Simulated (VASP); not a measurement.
VASP runs on MnSb (NiAs type) share one base input (PBE GGA, plane waves, VASP's PBE PAW potentials (set 64)) and change the settings named in each case.

KPOINTS:
```
Automatic mesh
0
Gamma
8 8 5
0 0 0
```

**INCAR**
```
SYSTEM = MnSb
PREC = Accurate
ENCUT = 400
EDIFF = 1E-6
NELM = 100
ALGO = Normal
LREAL = .FALSE.
LASPH = .TRUE.
ISMEAR = 1
SIGMA = 0.1
GGA = PE
LMAXMIX = 4
ISPIN = 2
MAGMOM = 3.6 3.6 0.0 0.0
LORBIT = 10
LWAVE = .FALSE.
LCHARG = .FALSE.
ISIF = 2
```

File POSCAR:
```
MnSb
1
    2.0650000000    -3.5766850000     0.0000000000
    2.0650000000     3.5766850000     0.0000000000
    0.0000000000     0.0000000000     5.7900000000
Mn Sb
2 2
Direct
  0.0000000000   0.0000000000   0.5000000000
  0.0000000000   0.0000000000   0.0000000000
  0.3333330000   0.6666670000   0.2500000000
  0.6666670000   0.3333330000   0.7500000000
```

POTCAR, in this order: Mn_pv Sb (PBE.64 set). Program: vasp_std.

| change | E(σ→0) (eV/atom) | pressure (GPa) | moment (μB) | −TS (eV) |
|---|---|---|---|---|
| base run | -6.5789 | -3.12 | 6.70 | -0.0002 |
| ISPIN = 1, the spin start removed | -6.0808 | -16.31 | - | -0.0048 |
| MAGMOM = 0 0 0 0 | -6.0808 | -16.32 | 0.00 | -0.0048 |
| MAGMOM = 0.72 0.72 0.0 0.0 | -6.5789 | -3.10 | 6.71 | -0.0002 |
| MAGMOM = 5.6 5.6 0.0 0.0 | -6.5789 | -3.10 | 6.71 | -0.0002 |
| MAGMOM = 3.6 -3.6 0.0 0.0 | -6.5246 | -3.77 | 0.00 | 0.0023 |
| NUPDOWN = 0 | -6.0808 | -16.38 | 0.00 | -0.0048 |
| NUPDOWN = 1 | -6.1241 | -14.57 | 1.00 | -0.0002 |
| NUPDOWN = 2 | -6.1937 | -14.31 | 2.00 | -0.0035 |
| NUPDOWN = 5 | -6.4864 | -9.09 | 5.00 | 0.0000 |
| NUPDOWN = 7 | -6.5760 | -1.90 | 7.00 | -0.0019 |
 The Mn moments were started parallel in the base run. The row with MAGMOM = 3.6 -3.6 0.0 0.0 starts them antiparallel and ends higher in energy.

The compound is MnSb in the NiAs type structure. The cell was not relaxed at this level.
